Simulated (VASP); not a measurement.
All values below come from PBE GGA, VASP's PBE PAW potentials (set 64) (plane waves; VASP).

The input files of a VASP run:

**KPOINTS**
```
Automatic mesh
0
Gamma
1 1 1
0 0 0
```

POSCAR:
```
Mg31NO31
1
    8.4869590160     0.0000000000     0.0000000000
    0.0000000000     8.4869590160    -0.0000000000
   -0.0000000000    -0.0000000000     8.4869590160
Mg O N
31 31 1
Direct
  0.5000000000   0.0000000000   0.0000000000
  0.7500130000   0.2449170000  -0.0027500000
  0.7500000000   0.0000000000   0.2500000000
  0.0000000000   0.0000000000   0.0000000000
  0.2548590000   0.2456430000   0.0002780000
  0.7497320000   0.7484070000   0.0040130000
  0.2500000000   0.0000000000   0.2500000000
  0.5026050000   0.2489670000   0.2548270000
  0.7491270000   0.5015960000   0.2502720000
  0.5000000000   0.0000000000   0.5000000000
  0.7500000000   0.2500000000   0.5000000000
  0.7500000000   0.0000000000   0.7500000000
  0.0000000000   0.5000000000   0.0000000000
  0.2489890000   0.7493840000   0.0032650000
  0.0000000000   0.2500000000   0.2500000000
  0.2544620000   0.4973460000   0.2497120000
  0.5018850000   0.7448840000   0.2483030000
  0.0000000000   0.0000000000   0.5000000000
  0.2500000000   0.2500000000   0.5000000000
  0.5000000000   0.5000000000   0.5000000000
  0.7500000000   0.7500000000   0.5000000000
  0.2500000000   0.0000000000   0.7500000000
  0.5000000000   0.2500000000   0.7500000000
  0.7500000000   0.5000000000   0.7500000000
  0.0000000000   0.7500000000   0.2500000000
  0.0000000000   0.5000000000   0.5000000000
  0.2500000000   0.7500000000   0.5000000000
  0.0000000000   0.2500000000   0.7500000000
  0.2500000000   0.5000000000   0.7500000000
  0.5000000000   0.7500000000   0.7500000000
  0.0000000000   0.7500000000   0.7500000000
  0.7500000000   0.2500000000   0.2500000000
  0.0000000000   0.5000000000   0.2500000000
  0.0000000000   0.2500000000   0.5000000000
  0.2500000000   0.2500000000   0.2500000000
  0.7500000000   0.7500000000   0.2500000000
  0.0000000000   0.0000000000   0.2500000000
  0.5000000000   0.2500000000   0.5000000000
  0.7500000000   0.5000000000   0.5000000000
  0.0000000000   0.7500000000   0.5000000000
  0.7500000000   0.2500000000   0.7500000000
  0.0000000000   0.5000000000   0.7500000000
  0.0000000000   0.2500000000   0.0000000000
  0.2500000000   0.7500000000   0.2500000000
  0.5000000000   0.0000000000   0.2500000000
  0.2500000000   0.5000000000   0.5000000000
  0.5000000000   0.7500000000   0.5000000000
  0.7500000000   0.0000000000   0.5000000000
  0.2500000000   0.2500000000   0.7500000000
  0.5000000000   0.5000000000   0.7500000000
  0.7500000000   0.7500000000   0.7500000000
  0.0000000000   0.0000000000   0.7500000000
  0.5048600000   0.2464080000  -0.0006940000
  0.7519590000   0.5036560000   0.0005900000
  0.0000000000   0.7500000000   0.0000000000
  0.2500000000   0.0000000000   0.5000000000
  0.2500000000   0.7500000000   0.7500000000
  0.5000000000   0.0000000000   0.7500000000
  0.2443460000   0.4972870000  -0.0026460000
  0.5020490000   0.7449090000  -0.0016530000
  0.7500000000   0.0000000000   0.0000000000
  0.2500000000   0.0000000000   0.0000000000
  0.5029740000   0.5020070000   0.2496170000
```

**INCAR**
```
ALGO = Fast
EDIFF = 1E-5
EDIFFG = -0.03
ENCUT = 400
GGA = PE
IBRION = 2
ISIF = 2
ISMEAR = 0
ISPIN = 2
ISYM = 0
LASPH = T
LCHARG = F
LORBIT = 10
LREAL = Auto
LWAVE = T
MAGMOM = 63*0.0317
NELECT = 252.0
NELM = 100
NELMIN = 4
NSW = 70
NUPDOWN = 2
PREC = Normal
SIGMA = 0.05
SYSTEM = Mg31NO31
```

POTCAR, in this order: Mg O N (PBE.64 set). Program: vasp_gam.

The cell is charged, with a uniform compensating background. The supercell is sampled at Γ alone, which is coarse: total energies, pressure and levels can be off, energies of defects by several tenths of an eV.

NUPDOWN holds the cell moment at 2 μB, so the energy is that of this spin state.

Question: Estimate the energy per atom (σ→0) after the relaxation.

Answer: 
- energy per atom (σ→0): -5.923 eV/atom

**OSZICAR**
```
...
RMM:   4    -0.373136438803E+03    0.21268E-05   -0.15859E-05   403   0.829E-03
  13 F= -.37313644E+03 E0= -.37311791E+03  d E =-.111312E-02  mag=     2.0000
       N       E                     dE             d eps       ncg     rms          rms(c)
DAV:   1    -0.373136421898E+03    0.19031E-04   -0.17416E-01   696   0.108E+00    0.966E-02
RMM:   2    -0.373136760040E+03   -0.33814E-03   -0.29309E-03   640   0.131E-01    0.107E-01
RMM:   3    -0.373136742823E+03    0.17217E-04   -0.25324E-04   637   0.385E-02    0.307E-02
RMM:   4    -0.373136735875E+03    0.69484E-05   -0.42127E-05   459   0.149E-02
  14 F= -.37313674E+03 E0= -.37311821E+03  d E =-.297072E-03  mag=     2.0000
```

The cell is a supercell with a defect, built from MgO (rock salt): N_O-vac_Mg, charge +1.
